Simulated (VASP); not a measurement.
VASP runs on Re (hcp) share one base input (PBEsol GGA, plane waves, VASP's PBE PAW potentials (set 64)) and change the settings named in each case.

### POSCAR
```
Re
1
    1.3800000000    -2.3902300000     0.0000000000
    1.3800000000     2.3902300000     0.0000000000
    0.0000000000     0.0000000000     4.4600000000
Re
2
Direct
  0.3333330000   0.6666670000   0.2500000000
  0.6666670000   0.3333330000   0.7500000000
```

**INCAR**
```
SYSTEM=Re
PREC=Accurate; ENCUT=550; LREAL=F
LASPH=T
EDIFF=1E-7; NELM=100; ALGO=Normal
LMAXMIX=6
ISMEAR=1; SIGMA=0.1
GGA=PS
ISIF=2
LWAVE=F; LCHARG=F
```

### KPOINTS
```
Automatic mesh
0
Gamma
13 13 7
0 0 0
```

POTCAR, in this order: Re (PBE.64 set). Program: vasp_std.

```
change                                   E (eV/atom)  P (GPa)  −TS (eV)  electronic steps
---------------------------------------  -----------  -------  --------  ----------------
base run                                    -13.3667    -4.32   -0.0006                12
NBANDS = 8, NEDOS = 601                     -13.3660    -4.27   -0.0002                28
NBANDS = 9, NEDOS = 601 (not converged)     -13.3667    -4.22   -0.0007               100
NBANDS = 11, NEDOS = 601                    -13.3667    -4.32   -0.0006                12
NBANDS = 15, NEDOS = 601                    -13.3667    -4.32   -0.0006                12
NBANDS = 23, NEDOS = 601                    -13.3667    -4.32   -0.0006                12
NBANDS = 39, NEDOS = 601                    -13.3667    -4.32   -0.0006                12
NBANDS = 71, NEDOS = 601                    -13.3667    -4.32   -0.0006                12
NBANDS = 135, NEDOS = 601                   -13.3667    -4.31   -0.0006                11
```

The compound is Re in the hcp structure. The cell was not relaxed at this level.
